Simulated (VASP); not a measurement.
VASP runs on CuZn (CsCl type) share one base input (PBE GGA, plane waves, VASP's PBE PAW potentials (set 64)) and change the settings named in each case.

KPOINTS:
```
Automatic mesh
0
Gamma
11 11 11
0 0 0
```

INCAR:
```
SYSTEM  =  CuZn
PREC  =  Accurate; ENCUT  =  400; LREAL  =  .FALSE.
LASPH  =  .TRUE.
EDIFF  =  1E-6; NELM  =  100; ALGO  =  Normal
LMAXMIX  =  4
ISMEAR  =  1; SIGMA  =  0.1
GGA  =  PE
ISIF  =  2
LWAVE  =  .FALSE.; LCHARG  =  .FALSE.
```

POSCAR:
```
CuZn
2.9426450
  1.0000000000   0.0000000000   0.0000000000
  0.0000000000   1.0268652862   0.0000000000
  0.0000000000   0.0000000000   0.9729658182
Zn Cu
1 1
Cartesian
  0.5000000000   0.5134326431   0.4864829091
  0.0282090000   0.0000000000   0.0000000000
```

POTCAR, in this order: Zn Cu (PBE.64 set). Program: vasp_std.

| change | pressure (GPa) | electronic steps |
|---|---|---|
| base run | 2.75 | 12 |
| EDIFF = 1E-2 | 4.29 | 9 |
| EDIFF = 1E-3 | 1.48 | 10 |
| EDIFF = 1E-4 | 2.07 | 10 |
| EDIFF = 1E-5 | 2.48 | 11 |
| EDIFF = 1E-8 | 2.93 | 15 |

Left out are runs that ran out of time, are held back, or changed the cell or the kind of run, fixed moments of cells without a moment, rows past the twelfth, gaps on odd meshes, pressures of charged cells and columns that move by less than the noise.

The compound is CuZn in the CsCl type structure. The cell was not relaxed at this level, it is distorted from the ideal structure. The electron count is odd and the run is not spin-polarised, which forces a metal.
